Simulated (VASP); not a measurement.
**CsSe2I6: single point with PBE**

Crystal: CsSe2I6.

```
CELL_PARAMETERS angstrom
0.00000 5.92485 5.92485
5.92485 0.00000 5.92485
5.92485 5.92485 0.00000
ATOMIC_POSITIONS crystal
Cs 0.00000 0.00000 0.00000
Se 0.25000 0.25000 0.25000
Se 0.75000 0.75000 0.75000
I 0.70679 0.29321 0.29321
I 0.29321 0.70679 0.29321
I 0.29321 0.70679 0.70679
I 0.70679 0.29321 0.70679
I 0.29321 0.29321 0.70679
I 0.70679 0.70679 0.29321
```

The cell was built by a generator and needn't be a form met in nature.

The cell isn't the ideal one: species swapped into the Cs2TaCl6 type (Fm-3m, No. 225).

```json
{"Program": "VASP 6.6.1", "Task": "single point", "Functional": "PBE", "Potentials or basis": "VASP PAW PBE potentials, release 64 (Cs_sv, Se, I)", "Cutoff": "520 eV", "k mesh": "6 × 6 × 6", "Occupations": "gaussian, width 0.1 eV", "Spin": "no spin polarisation", "Dipole correction": "no", "Further INCAR settings": "ALGO = Fast; EDIFF = 1e-06; NBANDS = 42"}
```

| Property | Result |
| --- | --- |
| Pressure | 0.0 GPa |
| Largest force | 0.015 eV/Å |
| Band gap on the k mesh | none (metal or under the smearing width) |

Forces in eV/Å, atoms in the order of the input:
```
Cs   0.000  0.000  0.000
Se   0.000  0.000  0.000
Se   0.000  0.000  0.000
I    0.015  0.000  0.000
I    0.000  0.015  0.000
I   -0.015  0.000  0.000
I    0.000 -0.015  0.000
I    0.000  0.000  0.015
I    0.000  0.000 -0.015
```

Levels at points of the mesh, in eV from the Fermi level:
| k point | band 28 | band 29 | band 30 | band 31 | band 32 | band 33 | band 34 | band 35 |
| --- | --- | --- | --- | --- | --- | --- | --- | --- |
| (0.00, 0.00, 0.00) | -0.03 | -0.03 | -0.03 | 0.09 | 0.09 | 0.09 | 0.36 | 0.36 |
| (0.50, 0.00, 0.00) | -0.47 | -0.26 | -0.06 | 0.03 | 0.03 | 0.17 | 0.17 | 0.26 |
| (0.50, 0.50, 0.00) | -0.46 | -0.46 | -0.40 | -0.33 | 0.06 | 0.06 | 0.08 | 0.34 |

It took 6.1 min on 1 thread of Intel(R) Xeon(R) Platinum 8259CL CPU @ 2.50GHz (Skylake/Cascade Lake), with other jobs on the host, peak memory 0.69 GiB.

Caveat: an odd number of electrons without spin polarisation forces a metal; a magnetic or distorted state may lie lower. The run has no spin-orbit coupling, so splittings on Cs, I are missing.
